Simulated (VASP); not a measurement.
From an unnamed-code input to VASP: LuBi (zincblende)

Unnamed-code input

```yaml
crystal:
  lattice:
    - [0.0, 3.4623562627, 3.4623562627]
    - [3.4623562627, 0.0, 3.4623562627]
    - [3.4623562627, 3.4623562627, 0.0]
  atoms:
    - { symbol: Lu, position: [0.0, 0.0, 0.0] }
    - { symbol: Bi, position: [0.25, 0.25, 0.25] }
kpoints:
  mp_grid: { grid: [6, 6, 6] }
  band_path:
    path:
      - [0.0, 0.0, 0.0]
      - [-0.5, -0.5, 0.0]
      - [-0.375, -0.375, 0.25]
      - [-0.375, 0.0, 0.375]
      - [0.0, 0.0, 0.5]
      - [-0.5, -0.25, 0.25]
    npoints: 1
hamiltonian:
  xc: r2scan
scf:
  occupations: { method: fixed }
  n_extra_bands: 4
output:
  forces: true
  stress: true
  eigenvalues: true
```

Problem. Write VASP inputs for this cell and level of theory.

Solution. 

INCAR

```
PREC = Accurate
ISMEAR = 0
ISIF = 2
LREAL = .FALSE.
NSW = 0
LASPH = .TRUE.
ALGO = Normal
ENCUT = 520
NBANDS = 19
NELM = 120
METAGGA = R2SCAN
LWAVE = .FALSE.
LCHARG = .FALSE.
SIGMA = 0.01
IBRION = -1
EDIFF = 1E-7
```

KPOINTS

```
KPOINTS created by Atomic Simulation Environment
0
Gamma
6 6 6
0 0 0
```

KPOINTS_OPT

```
special points
6
Reciprocal
0.0000000000 0.0000000000 0.0000000000 1
-0.5000000000 -0.5000000000 0.0000000000 1
-0.3750000000 -0.3750000000 0.2500000000 1
-0.3750000000 0.0000000000 0.3750000000 1
0.0000000000 0.0000000000 0.5000000000 1
-0.5000000000 -0.2500000000 0.2500000000 1
```

POSCAR

```
Lu Bi
 1.0000000000000000
    -0.0000000000000000    3.4623562627262343    3.4623562627262343
     3.4623562627262343    0.0000000000000000    3.4623562627262343
     3.4623562627262343    3.4623562627262343    0.0000000000000000
 Lu  Bi
   1   1
Cartesian
  0.0000000000000000  0.0000000000000000 -0.0000000000000000
  1.7311781313631172  1.7311781313631172  1.7311781313631172
```

VASP ran with the recommended PBE PAW datasets (24 valence electrons in the cell). Other inputs would serve too.

|  | unnamed code | VASP |
| --- | --- | --- |
| gap between bands v and c | 1.81 eV | 1.83 eV |
| least direct gap | 1.81 eV | 1.83 eV |
| pressure | 0.0 GPa | -0.4 GPa |

Each program uses its own PAW datasets. VASP's cell holds 24 valence electrons and the unnamed code's 40. The unnamed code's stress includes a Pulay correction; VASP's doesn't.

Cost: the r2SCAN single point behind this (2 atoms in its input) took 2.1 min of wall time on one MPI rank of Intel Xeon Platinum 8488C. Launch command: `mpirun -np 1 vasp_std`. The host was shared with other jobs, which can slow a run.
